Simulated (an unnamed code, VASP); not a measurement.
# Two plane-wave programs on La2SiO

```xyz
4
Lattice="3.4859 0.0000 0.0000 0.0000 3.4859 0.0000 0.0000 0.0000 7.3177" Properties=species:S:1:pos:R:3 pbc="T T T"
La    1.7430    1.7430    1.7260
La    1.7430    1.7430    5.5917
Si    0.0000    0.0000    0.0000
O     0.0000    0.0000    3.6588
```

Change from the starting cell: species swapped into the Tb2InAg type (P4/mmm, No. 123).

Alike in both runs: task single point; functional PBE; k mesh 6 × 6 × 4; occupations gaussian, width 0.1 eV; no spin polarisation.

|  | VASP | unnamed code |
| --- | --- | --- |
| version | VASP 6.6.1 | unnamed code |
| potentials or method | VASP PAW PBE potentials, release 64 (La, Si, O) | scalar-relativistic, plane waves, PAW |
| plane-wave cutoff (eV) | 520 | 420 |
| valence electrons in the cell | 32 | 32 |

|  | VASP | unnamed code | unnamed code less VASP |
| --- | --- | --- | --- |
| gap on the k mesh at the Fermi level (eV) | none | none | - |
| pressure (GPa) | -1.2 | -1.1 | +0.08 |
| largest component of the traceless stress (GPa) | 1.85 | 1.78 | -0.077 |
| rms of the force components (eV/Å) | 1.289 | 1.286 | -0.0031 |

Atom by atom the forces differ by 0.003 eV/Å (rms over components). A gap of «none» marks a metal or a gap that the smearing closes. The functional is the same, so the differences come from potentials, cutoffs and numerics.

Caveats: forces of over 1 eV/Å show positions far from the minimum, so gaps and moduli don't describe the material at rest. Spin-orbit coupling is left out, which matters for the levels of La.

Cost of the runs:

|  | VASP | unnamed code |
| --- | --- | --- |
| wall time | not given | 7.6 s |
| run on | 1 core | 1 thread |
| processor | Intel Xeon Platinum 8375C (Ice Lake) | Arm Neoverse N1 |
| launch command | `mpirun -np 1 vasp_std > vasp.out` | `dft run input.yaml --threads 1 --pin off --max-ram 2048MiB --backend cpu --events-out ev --progress --plain --runs-dir out` |

Each run was timed once on a host shared with other jobs, which can slow it. A time includes anything else that the run computed. The unnamed code was a development build.
